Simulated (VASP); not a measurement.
SnO (litharge) is relaxed at rising pressure, each step from the one before. Symmetry mostly holds the structure type, and other phases were not tried. The mesh follows the cell, and a change of mesh leaves a small step in the series.

Given:

SnO is taken in the tetragonal space group P4/nmm, origin choice 1 (No. 129), Pearson symbol tP4. Lattice parameters: a = b = 3.7701 Å, c = 4.6400 Å, α = β = γ = 90.00°. Sn on 2c sees 4 O at 2.207 Å. O on 2a sees 4 Sn at 2.207 Å (tetrahedral). (Neighbours: up to the widest gap in distance over summed covalent radii, below 1.35, at either atom; cation-cation and far metal-metal contacts left out.)

Calculation: LDA (Ceperley-Alder, Perdew-Zunger), VASP's LDA PAW potentials (set 64) (plane waves; VASP). Settings: 620 eV cut-off, 8×8×7 Γ-centred mesh, first-order Methfessel-Paxton smearing of 0.10 eV, potentials Sn_d O.

Unless said otherwise, spin-orbit coupling is left out, though it shifts the bands of the heavy elements here.

```csv
P (GPa),V (Å³/atom),H − H(0) (eV/atom),space group,gap on the mesh (eV),k-mesh
0,16.49,0.000,P4/nmm,0.00,8×8×7
5,15.07,0.492,P4/nmm,0.00,8×8×7
10,…,…,P4/nmm,0.00,8×8×7
20,…,…,P4/nmm,0.00,9×9×8
30,12.49,2.605,P4/nmm,0.00,9×9×8
45,11.73,3.738,P4/nmm,0.00,9×9×8
```

Question: Some entries are withheld; supply them.

Answer: 
- 20, V (Å³/atom): 13.20
- 20, H − H(0) (eV/atom): 1.804
- 10, V (Å³/atom): 14.25
- 10, H − H(0) (eV/atom): 0.950

Pressures at which the relaxation failed are left out.

The compound is SnO in the litharge structure.
